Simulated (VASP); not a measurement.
Method: PBEsol GGA, VASP's PBE PAW potentials (set 64) (plane waves; VASP 6.6.1).

A VASP calculation is set up with these files.

File POSCAR:
```
C(100) slab
1
    2.5147971988    -0.0000000000    -0.0000000000
   -0.0000000000     2.5147971988     0.0000000000
    0.0000000000     0.0000000000    25.6250581056
C
12
Direct
  0.2500000000   0.5000000000   0.3091660000
  0.2500000000   0.0000000000   0.3438630000
  0.7500000000   0.0000000000   0.3785600000
  0.7500000000   0.5000000000   0.4132570000
  0.2500000000   0.5000000000   0.4479540000
  0.2500000000   0.0000000000   0.4826510000
  0.7500000000   0.0000000000   0.5173490000
  0.7500000000   0.5000000000   0.5520460000
  0.2500000000   0.5000000000   0.5867430000
  0.2500000000   0.0000000000   0.6214400000
  0.7500000000   0.0000000000   0.6561370000
  0.7500000000   0.5000000000   0.6908340000
```

### INCAR
```
NELMIN = 4
NELM = 100   ! most electronic steps
LWAVE = .True.
LDIPOL = .True.
LCHARG = .False.
EDIFFG = -0.03   ! ionic stop
ENCUT = 450
EDIFF = 1E-5   ! SCF stop (eV)
ISIF = 2   ! forces and stress, cell fixed
IBRION = 2   ! conjugate gradients
LREAL = .False.   ! projection in real space or not
SYSTEM = C(100) slab
PREC = Normal
IDIPOL = 3
ISMEAR = 1
SIGMA = 0.1
LASPH = .True.
DIPOL = 0.5 0.5 0.5
GGA = PS
ALGO = Normal
NSW = 50
```

File KPOINTS:
```
kpoints
0
G
11 11 1
```

POTCAR, in this order: C (PBE.64 set). Program: vasp_std.

The run wrote:

### OSZICAR
```
...
DAV:   6    -0.108465871542E+03   -0.28598E-04   -0.16032E-04  2761   0.788E-02    0.145E-02
DAV:   7    -0.108465893971E+03   -0.22429E-04   -0.13830E-05  2063   0.191E-02    0.473E-03
DAV:   8    -0.108465915931E+03   -0.21959E-04   -0.35689E-06  1831   0.912E-03    0.250E-03
DAV:   9    -0.108465946074E+03   -0.30143E-04   -0.63980E-06  1995   0.791E-03    0.198E-03
DAV:  10    -0.108465960152E+03   -0.14078E-04   -0.17562E-06  1823   0.472E-03    0.768E-04
DAV:  11    -0.108465966605E+03   -0.64530E-05   -0.11075E-06  1769   0.356E-03
   3 F= -.10846597E+03 E0= -.10846626E+03  d E =-.228964E+00
       N       E                     dE             d eps       ncg     rms          rms(c)
DAV:   1    -0.108465988577E+03   -0.28426E-04   -0.81496E-03  2386   0.543E-01    0.176E-02
DAV:   2    -0.108465995968E+03   -0.73904E-05   -0.15269E-04  2932   0.717E-02    0.108E-02
DAV:   3    -0.108465994766E+03    0.12019E-05   -0.77549E-06  1796   0.168E-02    0.618E-03
DAV:   4    -0.108465994775E+03   -0.95883E-08   -0.24704E-06  1662   0.936E-03
   4 F= -.10846599E+03 E0= -.10846631E+03  d E =-.228992E+00
       N       E                     dE             d eps       ncg     rms          rms(c)
DAV:   1    -0.108468810832E+03   -0.28161E-02   -0.33324E+00  2232   0.112E+01    0.316E-01
DAV:   2    -0.108475185397E+03   -0.63746E-02   -0.68130E-02  2984   0.153E+00    0.229E-01
DAV:   3    -0.108474613390E+03    0.57201E-03   -0.19846E-03  3017   0.314E-01    0.148E-01
DAV:   4    -0.108474436693E+03    0.17670E-03   -0.13668E-03  2745   0.271E-01    0.404E-02
DAV:   5    -0.108474457069E+03   -0.20376E-04   -0.35654E-04  2687   0.113E-01    0.283E-02
DAV:   6    -0.108474455095E+03    0.19739E-05   -0.28900E-05  2481   0.363E-02
   5 F= -.10847446E+03 E0= -.10847481E+03  d E =-.846032E-02
       N       E                     dE             d eps       ncg     rms          rms(c)
DAV:   1    -0.108476633773E+03   -0.21767E-02   -0.36465E-01  2232   0.370E+00    0.106E-01
DAV:   2    -0.108477325113E+03   -0.69134E-03   -0.74467E-03  3009   0.504E-01    0.784E-02
DAV:   3    -0.108477264712E+03    0.60401E-04   -0.21588E-04  3035   0.100E-01    0.527E-02
DAV:   4    -0.108477243392E+03    0.21320E-04   -0.13404E-04  2729   0.854E-02    0.150E-02
DAV:   5    -0.108477246043E+03   -0.26506E-05   -0.37347E-05  2150   0.364E-02
   6 F= -.10847725E+03 E0= -.10847761E+03  d E =-.112513E-01
       N       E                     dE             d eps       ncg     rms          rms(c)
DAV:   1    -0.108478011000E+03   -0.76761E-03   -0.64328E-01  2239   0.512E+00    0.159E-01
DAV:   2    -0.108479272433E+03   -0.12614E-02   -0.13643E-02  2904   0.715E-01    0.106E-01
DAV:   3    -0.108479143134E+03    0.12930E-03   -0.39772E-04  3151   0.158E-01    0.635E-02
DAV:   4    -0.108479116906E+03    0.26228E-04   -0.28230E-04  2747   0.119E-01    0.172E-02
DAV:   5    -0.108479120137E+03   -0.32309E-05   -0.53764E-05  2405   0.429E-02
   7 F= -.10847912E+03 E0= -.10847943E+03  d E =-.187409E-02
       N       E                     dE             d eps       ncg     rms          rms(c)
DAV:   1    -0.108479410644E+03   -0.29374E-03   -0.56224E-02  2239   0.151E+00    0.445E-02
DAV:   2    -0.108479509507E+03   -0.98863E-04   -0.11222E-03  2936   0.206E-01    0.321E-02
DAV:   3    -0.108479497886E+03    0.11622E-04   -0.35150E-05  2528   0.459E-02    0.200E-02
DAV:   4    -0.108479494914E+03    0.29718E-05   -0.29224E-05  2269   0.391E-02
   8 F= -.10847949E+03 E0= -.10847982E+03  d E =-.224887E-02
       N       E                     dE             d eps       ncg     rms          rms(c)
DAV:   1    -0.108479741003E+03   -0.24312E-03   -0.74226E-02  2246   0.170E+00    0.453E-02
DAV:   2    -0.108479845825E+03   -0.10482E-03   -0.12951E-03  3185   0.201E-01    0.334E-02
DAV:   3    -0.108479834260E+03    0.11565E-04   -0.38729E-05  2635   0.432E-02    0.213E-02
DAV:   4    -0.108479832709E+03    0.15504E-05   -0.18390E-05  1848   0.280E-02
   9 F= -.10847983E+03 E0= -.10848016E+03  d E =-.337795E-03
       N       E                     dE             d eps       ncg     rms          rms(c)
DAV:   1    -0.108479839865E+03   -0.56055E-05   -0.14723E-03  2302   0.240E-01    0.609E-03
DAV:   2    -0.108479841603E+03   -0.17377E-05   -0.25665E-05  2298   0.297E-02    0.457E-03
DAV:   3    -0.108479841439E+03    0.16363E-06   -0.19298E-06  1424   0.959E-03    0.281E-03
DAV:   4    -0.108479841393E+03    0.46296E-07   -0.83900E-07  1326   0.606E-03
  10 F= -.10847984E+03 E0= -.10848017E+03  d E =-.346479E-03
       N       E                     dE             d eps       ncg     rms          rms(c)
DAV:   1    -0.108480177275E+03   -0.33584E-03   -0.34252E-02  2232   0.113E+00    0.298E-02
DAV:   2    -0.108480215925E+03   -0.38650E-04   -0.49045E-04  3061   0.117E-01    0.220E-02
DAV:   3    -0.108480211629E+03    0.42962E-05   -0.92822E-06  1811   0.261E-02    0.142E-02
DAV:   4    -0.108480211211E+03    0.41842E-06   -0.85879E-06  1607   0.201E-02
  11 F= -.10848021E+03 E0= -.10848053E+03  d E =-.369817E-03
       N       E                     dE             d eps       ncg     rms          rms(c)
DAV:   1    -0.108480658600E+03   -0.44697E-03   -0.30858E-01  2232   0.340E+00    0.892E-02
DAV:   2    -0.108481010256E+03   -0.35166E-03   -0.44507E-03  3093   0.351E-01    0.665E-02
DAV:   3    -0.108480972126E+03    0.38131E-04   -0.96209E-05  2876   0.772E-02    0.429E-02
DAV:   4    -0.108480966623E+03    0.55027E-05   -0.56364E-05  2800   0.492E-02
  12 F= -.10848097E+03 E0= -.10848128E+03  d E =-.112523E-02
       N       E                     dE             d eps       ncg     rms          rms(c)
DAV:   1    -0.108479659281E+03    0.13128E-02   -0.12357E+00  2232   0.679E+00    0.177E-01
DAV:   2    -0.108481049127E+03   -0.13898E-02   -0.17615E-02  3077   0.701E-01    0.132E-01
DAV:   3    -0.108480899962E+03    0.14917E-03   -0.39075E-04  2907   0.156E-01    0.833E-02
DAV:   4    -0.108480877067E+03    0.22894E-04   -0.22587E-04  2864   0.977E-02    0.223E-02
DAV:   5    -0.108480880107E+03   -0.30401E-05   -0.32773E-05  2179   0.358E-02
  13 F= -.10848088E+03 E0= -.10848117E+03  d E =-.103871E-02
       N       E                     dE             d eps       ncg     rms          rms(c)
DAV:   1    -0.108480808944E+03    0.68123E-04   -0.40186E-01  2232   0.387E+00    0.105E-01
DAV:   2    -0.108481252097E+03   -0.44315E-03   -0.57525E-03  3045   0.399E-01    0.768E-02
DAV:   3    -0.108481198489E+03    0.53608E-04   -0.12874E-04  2858   0.889E-02    0.503E-02
DAV:   4    -0.108481189888E+03    0.86017E-05   -0.72559E-05  2824   0.549E-02
  14 F= -.10848119E+03 E0= -.10848149E+03  d E =-.134849E-02
       N       E                     dE             d eps       ncg     rms          rms(c)
DAV:   1    -0.108481142958E+03    0.55531E-04   -0.10222E-01  2232   0.201E+00    0.622E-02
DAV:   2    -0.108481237511E+03   -0.94553E-04   -0.15925E-03  2826   0.242E-01    0.379E-02
DAV:   3    -0.108481220566E+03    0.16946E-04   -0.91844E-05  2896   0.646E-02    0.177E-02
DAV:   4    -0.108481218351E+03    0.22150E-05   -0.22486E-05  2080   0.284E-02
  15 F= -.10848122E+03 E0= -.10848150E+03  d E =-.284630E-04
       N       E                     dE             d eps       ncg     rms          rms(c)
DAV:   1    -0.108481328248E+03   -0.10768E-03   -0.22727E-02  2232   0.946E-01    0.294E-02
DAV:   2    -0.108481347700E+03   -0.19452E-04   -0.35485E-04  2810   0.115E-01    0.182E-02
DAV:   3    -0.108481343575E+03    0.41247E-05   -0.19865E-05  2093   0.312E-02    0.850E-03
DAV:   4    -0.108481343033E+03    0.54204E-06   -0.64600E-06  1641   0.161E-02
  16 F= -.10848134E+03 E0= -.10848164E+03  d E =-.153146E-03
```

OUTCAR:
```
------------------------ aborting loop because EDIFF is reached ----------------------------------------
  FORCE on cell =-STRESS in cart. coord.  units (eV):
  Direction    XX          YY          ZZ          XY          YZ          ZX
  --------------------------------------------------------------------------------------
  Total       -8.2028534     -0.4264784     -0.4893153      0.0000000      0.0000000      0.0000000
  in kB      -81.0969908     -4.2163514     -4.8375842      0.0000000      0.0000000      0.0000000
  external PRESSURE =     -30.0503088 kB  Pullay stress =       0.0000000 kB
  volume of cell :      162.06
      direct lattice vectors                 reciprocal lattice vectors
     2.514797199  0.000000000  0.000000000     0.397646379  0.000000000  0.000000000
     0.000000000  2.514797199  0.000000000     0.000000000  0.397646379  0.000000000
     0.000000000  0.000000000 25.625058106     0.000000000  0.000000000  0.039024302
 POSITION                                       TOTAL-FORCE (eV/Angst)
 -----------------------------------------------------------------------------------
      0.62870      1.25740      7.99775         0.000000      0.000000     -0.002902
      0.62870      0.00000      8.78426        -0.000000      0.000000     -0.002135
      1.88610      0.00000      9.70719        -0.000000      0.000000      0.009839
      1.88610      1.25740     10.58561        -0.000000      0.000000      0.006522
      0.62870      1.25740     11.47908        -0.000000      0.000000     -0.005129
      0.62870      0.00000     12.36710        -0.000000      0.000000     -0.004137
      1.88610      0.00000     13.25796        -0.000000     -0.000000      0.004137
      1.88610      1.25740     14.14598        -0.000000      0.000000      0.005129
      0.62870      1.25740     15.03944         0.000000      0.000000     -0.006522
      0.62870      0.00000     15.91786         0.000000      0.000000     -0.009839
      1.88610      0.00000     16.84079        -0.000000      0.000000      0.002135
      1.88610      1.25740     17.62730        -0.000000      0.000000      0.002902
 -----------------------------------------------------------------------------------
    total drift:                                0.000000      0.000000      0.000000
  FREE ENERGIE OF THE ION-ELECTRON SYSTEM (eV)
  ---------------------------------------------------
  free  energy   TOTEN  =      -108.4813430333 eV

  energy  without entropy=     -108.4822191158  energy(sigma->0) =     -108.48163506

 reached required accuracy - stopping structural energy minimisation
```
(Selected blocks of OUTCAR.)

### CONTCAR
```
C(100) slab
   1.00000000000000
     2.5147971988000002    0.0000000000000000    0.0000000000000000
     0.0000000000000000    2.5147971988000002    0.0000000000000000
     0.0000000000000000    0.0000000000000000   25.6250581056000009
  C
    12
Direct
     0.2500000000000000    0.5000000000000000    0.3121067504434170
     0.2500000000000000    0.0000000000000000    0.3427997508024447
     0.7500000000000000    0.0000000000000000    0.3788164426669604
     0.7500000000000000    0.5000000000000000    0.4130962089989002
     0.2500000000000000    0.5000000000000000    0.4479629485683107
     0.2500000000000000    0.0000000000000000    0.4826175321465015
     0.7500000000000000    0.0000000000000000    0.5173824678534984
     0.7500000000000000    0.5000000000000000    0.5520370514316889
     0.2500000000000000    0.5000000000000000    0.5869037910011000
     0.2500000000000000    0.0000000000000000    0.6211835573330394
     0.7500000000000000    0.0000000000000000    0.6572002491975553
     0.7500000000000000    0.5000000000000000    0.6878932495565830
```

Only the atoms were relaxed. The cell was held fixed, so stress remains in it.

The cell is a thin slab with vacuum, built from C (diamond): (100) face, unreconstructed (1×1) and run without spin polarisation. The real clean face lowers its energy by forming rows of dimers (2×1), which this cell is too small to hold.
